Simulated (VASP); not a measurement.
A (110) film of BAs (zinc blende) is held to a substrate: the a axis is strained and b keeps its length, while the normal axis and the ions relax (no surfaces; a periodic cell). The unstrained cell:

```
AsB
1.0
    4.73779     0.00000     0.00000
    0.00000     3.35550     0.00000
    0.00000     0.00000     3.35550
B As
2 2
Direct
  0.00000   0.00000   0.00000
  0.50000   0.50000   0.50000
  0.25000   0.00000   0.50000
  0.75000   0.50000   0.00000
```

Calculation: LDA (Ceperley-Alder, Perdew-Zunger), VASP's LDA PAW potentials (set 64) (plane waves; VASP). The films relaxed at 620 eV, and energies and bands are at 520 eV on a 5×7×7 Γ-centred mesh. The normal strain counts from the bulk cell relaxed at the lower cut-off; gaps come from mesh and path in this cell's own zone, into which the crystal's zone is folded, and 0.00 means none. mBJ runs use the same cells.

```tsv
strain along a (%)	strain along the normal (%)	E over the lowest row (meV/atom)	gap, LDA (eV)	gap, mBJ (eV)
-2	…	…	…	…
-1	+0.20	0.3	0.90	1.52
+1	-0.28	0.0	1.02	1.65
+2	…	…	…	…
```

Q: Some entries are withheld; supply them.

A: 
- -2, strain along the normal (%): +0.45
- -2, E over the lowest row (meV/atom): 3.8
- -2, gap, LDA (eV): 0.72
- -2, gap, mBJ (eV): 1.33
- +2, strain along the normal (%): -0.45
- +2, E over the lowest row (meV/atom): 3.2
- +2, gap, LDA (eV): 0.94
- +2, gap, mBJ (eV): 1.57

Runs of the series that failed, ran out of time, didn't relax or are held back are left out.

The compound is BAs in the zinc blende structure.
